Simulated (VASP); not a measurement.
# NaInTe (P-6m2) in VASP: notebook, part 2 of 2

VASP 6.6.1. Earlier steps stand in the parts before.

## (3) Relaxation of cell and atoms, r2SCAN

Contents of INCAR:

```
  ALGO = Normal
  EDIFF = 1E-7
  EDIFFG = -0.01
  ENCUT = 600
  IBRION = 2
  ISIF = 3
  ISMEAR = 1
  LASPH = True
  LCHARG = False
  LMIXTAU = True
  LREAL = False
  LWAVE = False
  METAGGA = R2SCAN
  NELM = 100
  NSW = 60
  PREC = Accurate
  SIGMA = 0.1
```

Contents of KPOINTS:

```
k-points
0
Gamma
  7 7 6
```

Contents of POSCAR:

```
NaInTe
1.0
    4.7534750500      0.0000000000      0.0000000000
   -2.3767375200      4.1166301500      0.0000000000
    0.0000000000      0.0000000000      4.9623166800
Na In Te
1 1 1
Direct
    0.0000000000      0.0000000000      0.5000000000
    0.6666666700      0.3333333300      0.5000000000
    0.3333333300      0.6666666700      0.0000000000
```

Potentials or basis: VASP PAW PBE potentials, release 64 (Na_pv, In_d, Te).

Started as:

```
> cat potpaw_PBE.64/Na_pv/POTCAR potpaw_PBE.64/In_d/POTCAR potpaw_PBE.64/Te/POTCAR > POTCAR
> mpirun -np 1 vasp_std > vasp.out
```

OUTCAR:

```text
EDIFF = 1E-7
   EDIFFG = -0.01
   ENCUT = 600
   IBRION = 2
   ISIF = 3
   ISMEAR = 1
   LASPH = True
   LREAL = False
   METAGGA = R2SCAN
   NELM = 100
   NSW = 60
   PREC = Accurate

 ion  position               nearest neighbor table
   1  0.000  0.000  0.500-   2 2.74   2 2.74   2 2.74
   2  0.667  0.333  0.500-   1 2.74   1 2.74   1 2.74   3 3.70   3 3.70   3 3.70   3 3.70   3 3.70
                             3 3.70
   3  0.333  0.667  0.000-   2 3.70   2 3.70   2 3.70   2 3.70   2 3.70   2 3.70

  LATTYP: Found a hexagonal cell.
 ALAT       =     4.7534750500
 C/A-ratio  =     1.0439345169

  Lattice vectors:

 A1 = (   4.7534750500,   0.0000000000,   0.0000000000)
 A2 = (  -2.3767375200,   4.1166301500,   0.0000000000)
 A3 = (   0.0000000000,   0.0000000000,   4.9623166800)

Analysis of symmetry for initial positions (statically):
=====================================================================
 Subroutine PRICEL returns:
 Original cell was already a primitive cell.

 Routine SETGRP: Setting up the symmetry group for a
 hexagonal supercell.

 Subroutine GETGRP returns: Found 12 space group operations
 (whereof 12 operations were pure point group operations)
 out of a pool of 24 trial point group operations.

The static configuration has the point symmetry D_3h.

Analysis of symmetry for dynamics (positions and initial velocities):
[... 173 lines left out ...]
  in kB       37.1991066     37.1991066    -92.2226197      0.0000000      0.0000000     -0.0000000
  external PRESSURE =      -5.9414688 kB  Pullay stress =       0.0000000 kB
[... 246 lines left out ...]
--------------------------------------- Ionic step        8  -------------------------------------------

 number of electron      25.9999997 magnetization

 Free energy of the ion-electron system (eV)
  ---------------------------------------------------
  ext. energy  EPLUGINS =         0.00000000
  ---------------------------------------------------
  free energy    TOTEN  =       -52.54629223 eV

  energy without entropy =      -52.54583217  energy(sigma->0) =      -52.54613888

 E-fermi :   4.2537     XC(G=0):  -9.1628

 val. band max:        4.2272820844   @ k =   0.2857   0.2857   0.0000
 cond. band min:       4.2869982252   @ k =   0.2857   0.2857   0.5000
 fundamental gap:      0.0597161408
 Fermi energy:         4.2537029347

 k-point     1 :       0.0000    0.0000    0.0000
  band No.  band energies     occupation
      1     -21.7331      2.00000
      2     -21.7328      2.00000
      3     -21.6821      2.00000
      4     -11.0392      2.00000
      5     -11.0391      2.00000
      6     -10.9984      2.00000
[... 457 lines left out ...]
      4     -11.0401      2.00000
      5     -11.0352      2.00000
      6     -10.9859      2.00000
[... 9 lines left out ...]
     16       7.7328      0.00000
     17       9.5501      0.00000

 [... further k-points ...]

------------------------ aborting loop because EDIFF is reached ----------------------------------------

  FORCE on cell =-STRESS in cart. coord.  units (eV):
  Direction    XX          YY          ZZ          XY          YZ          ZX
  --------------------------------------------------------------------------------------
  -------------------------------------------------------------------------------------
  Total        0.0225897      0.0225897     -0.0281100      0.0000000      0.0000000      0.0000000
  in kB        0.3979080      0.3979080     -0.4951465      0.0000000      0.0000000      0.0000000
  external PRESSURE =       0.1002232 kB  Pullay stress =       0.0000000 kB
[... 18 lines left out ...]
  FREE ENERGIE OF THE ION-ELECTRON SYSTEM (eV)
  ---------------------------------------------------
  free  energy   TOTEN  =       -52.5462922333 eV

  energy  without entropy=      -52.5458321743  energy(sigma->0) =      -52.54613888

 reached required accuracy - stopping structural energy minimisation
```

CONTCAR:

```text
NaInTe
   1.00000000000000
     5.0776473662056789    0.0000000003904645   -0.0000000000000000
    -2.5388236774237027    4.3973716109329635    0.0000000000000000
    -0.0000000000000000   -0.0000000000000000    4.0736398361688853
  Na              In              Te
     1     1     1
Direct
     0.0000000000000000    0.0000000000000000    0.5000000000000000
     0.6666666699999979    0.3333333300000021    0.5000000000000000
     0.3333333300000021    0.6666666699999979    0.0000000000000000

  0.00000000E+00  0.00000000E+00  0.00000000E+00
  0.00000000E+00  0.00000000E+00  0.00000000E+00
  0.00000000E+00  0.00000000E+00  0.00000000E+00
```

It took 16 min on 1 thread of Intel Xeon Platinum 8559C (Emerald Rapids), shared host; peak memory 0.32 GiB.

What came out:

- Free energy: -52.5463 eV
- Relaxed volume: 30.32 Å³/atom
- Relaxed cell: a = 5.078 Å, b = 5.078 Å, c = 4.074 Å, α = 90.00°, β = 90.00°, γ = 120.00°
- Space group after relaxing (to 0.05 Å): P-6m2 (No. 187)
- Energy gained by relaxing: 232.7 meV/atom
- Ionic steps: 8
- Pressure after relaxing: 0.0 GPa
- Band gap on the k mesh: 0.06 eV, indirect (least direct gap 0.80 eV)

Step by step:
```csv
step,energy change (eV),largest force (eV/Å),pressure (GPa),volume (Å³)
1,0.0000,0.0000,-0.59,97.10
2,-0.5128,0.0000,-0.69,94.90
3,-0.6792,0.0000,-0.46,92.75
4,-0.6976,0.0000,-0.14,91.58
5,-0.6977,0.0000,-0.19,91.74
6,-0.6982,0.0000,-0.05,91.19
7,-0.6982,0.0000,-0.03,91.11
8,-0.6982,0.0000,0.01,90.96
```

Final structure:
```xyz
3
Lattice="5.0776 0.0000 0.0000 -2.5388 4.3974 0.0000 0.0000 0.0000 4.0736" Properties=species:S:1:pos:R:3 pbc="T T T"
Na    0.0000    0.0000    2.0368
In    2.5388    1.4658    2.0368
Te    0.0000    2.9316    0.0000
```

Caveat: the PAW data sets were made with another functional, which shifts forces and pressure a little; spin-orbit coupling is left out, which moves the levels of the heavy elements; an odd mesh through Γ misses points on the zone boundary, where band edges often lie.

## (4) Single point, MS2

Contents of run.py:

```python
from ase.calculators.vasp import Vasp
from ase.dft.bandgap import bandgap
from ase.spacegroup import crystal

atoms = crystal(
    ['Na', 'In', 'Te'],
    basis=[[0.0, 0.0, 0.5], [0.6666666667, 0.3333333333, 0.5], [0.3333333333, 0.6666666667, 0.0]],
    spacegroup=187,
    setting=1,
    cellpar=[4.75347505, 4.75347505, 4.96231668, 90.0, 90.0, 120.0],
    primitive_cell=True,
)
calc = Vasp(
    directory='calc',
    xc='ms2',
    pp='PBE',
    setups='recommended',
    pp_version='54',
    prec='Accurate',
    encut=520,
    ediff=1e-06,
    ismear=-5,
    sigma=0.05,
    lreal=False,
    lasph=True,
    nelm=60,
    algo='Normal',
    isif=2,
    lwave=False,
    lcharg=False,
    lmixtau=True,
    kpts=[7, 7, 6],
    gamma=True,
    nbands=20,
)
atoms.calc = calc

print('energy (eV):', atoms.get_potential_energy())
print('free energy (eV):', atoms.get_potential_energy(force_consistent=True))
print('forces (eV/A):')
print(atoms.get_forces())
print('stress (eV/A^3, Voigt):', atoms.get_stress())
print('Fermi level (eV):', calc.get_fermi_level())
gap, top, bottom = bandgap(calc)
print('band gap (eV):', gap, 'from (spin, k, band)', top, 'to', bottom)
```

Potentials or basis: VASP PAW PBE potentials, release 54 (Na_pv, In_d, Te).

Started as:

```
> python run.py
```

Wall time 2.2 min (1 thread of Intel Xeon Platinum 8559C (Emerald Rapids), shared host); peak memory 0.27 GiB.

It converged, with:

```yaml
Free_energy: -2.5652 eV
Pressure: -1.2 GPa
Band_gap_on_the_k_mesh: none (metal or under the smearing width)
```

Stress tensor (GPa, compression positive):
```
 2.99  0.00  0.00
 0.00  2.99  0.00
 0.00  0.00 -9.56
```

Levels at points of the mesh, in eV from the Fermi level:
```tsv
k point	band 9	band 10	band 11	band 12	band 13	band 14	band 15	band 16	band 17	band 18
(0.00, 0.00, 0.00)	-10.30	-4.51	-1.86	-0.66	-0.66	2.44	2.44	4.07	4.59	5.51
(0.00, 0.00, 0.50)	-10.01	-5.96	-0.30	-0.30	0.47	1.49	2.32	2.32	5.89	5.89
```

Caveat: the PAW data sets were made with another functional, which shifts forces and pressure a little; tetrahedron occupations give inexact forces and stress in metals.

## (5) Atomic charges, BEEF-vdW, spin-orbit coupling, no magnetisation

Contents of INCAR:

```
SYSTEM = NaInTe
ALGO = Fast
EDIFF = 1E-6
ENCUT = 520
GGA = BF
GGA_COMPAT = .False.
ISIF = 2
ISMEAR = 0
LASPH = .True.
LCHARG = .True.
LORBIT = 10
LREAL = .False.
LSORBIT = .True.
LUSE_VDW = .True.
LVHAR = .True.
LWAVE = .False.
MAGMOM = 0 0 0 0 0 0 0 0 0
NELM = 60
PREC = Accurate
SIGMA = 0.1
ZAB_VDW = -1.8867
```

Contents of KPOINTS:

```
k-points
0
Gamma
  5 5 5
  0 0 0
```

Contents of POSCAR:

```
NaInTe
4.7535
    0.999994751236      0.000000000000      0.000000000000
   -0.499997374566      0.866020858315      0.000000000000
    0.000000000000      0.000000000000      1.043929037551
Na In Te
1 1 1
Direct
    0.0000000000      0.0000000000      0.5000000000
    0.6666666700      0.3333333300      0.5000000000
    0.3333333300      0.6666666700      0.0000000000
```

Potentials or basis: VASP PAW PBE potentials, release 64 (Na_pv, In_d, Te).

Started as:

```
> cat potpaw_PBE.64/Na_pv/POTCAR potpaw_PBE.64/In_d/POTCAR potpaw_PBE.64/Te/POTCAR > POTCAR
> mpirun -np 1 vasp_ncl > vasp.out
```

Wall time 3.5 min (1 thread of Intel Xeon Platinum 8559C (Emerald Rapids), shared host); peak memory 0.84 GiB.

Results (log left out):

| Property | Result |
| --- | --- |
| Free energy | -0.2916 eV |
| Pressure | 1.1 GPa |
| Valence electrons inside the program's atomic spheres | Na 6.06; In 11.35; Te 3.32 |

Stress tensor (GPa, compression positive):
```
 5.19  0.00  0.00
 0.00  5.19  0.00
 0.00  0.00 -7.16
```

Caveat: the PAW data sets were made with another functional, which shifts forces and pressure a little.

## (6) Overview

| task | level | potentials or basis | spin | cell | k mesh | cutoff (eV) | smearing | gap on the mesh (eV) | pressure (GPa) | relaxed volume (Å³/atom) |
| --- | --- | --- | --- | --- | --- | --- | --- | --- | --- | --- |
| relaxation of cell and atoms | PBE | VASP PAW PBE potentials, release 64 (Na_pv, In_d, Te) | off | relaxed | 7 × 7 × 6 | 600 | methfessel-paxton 0.1 eV | none | 0.0 | 30.92 |
| relaxation of cell and atoms | r2SCAN | VASP PAW PBE potentials, release 64 (Na_pv, In_d, Te) | off | relaxed | 7 × 7 × 6 | 600 | methfessel-paxton 0.1 eV | 0.06 | 0.0 | 30.32 |
| single point | MS2 | VASP PAW PBE potentials, release 54 (Na_pv, In_d, Te) | off | as given | 7 × 7 × 6 | 520 | tetrahedron | none | -1.2 | - |
| atomic charges | BEEF-vdW | VASP PAW PBE potentials, release 64 (Na_pv, In_d, Te) | SOC, no magnetisation | as given | 5 × 5 × 5 | 520 | gaussian 0.1 eV | - | 1.1 | - |

Caveats: the PAW data sets were made with another functional, which shifts forces and pressure a little (some runs); spin-orbit coupling is left out, which moves the levels of the heavy elements (some runs); an odd mesh through Γ misses points on the zone boundary, where band edges often lie (some runs); tetrahedron occupations give inexact forces and stress in metals (some runs).

Total energies depend on the potentials used, so only differences within one code and one set of settings carry meaning.
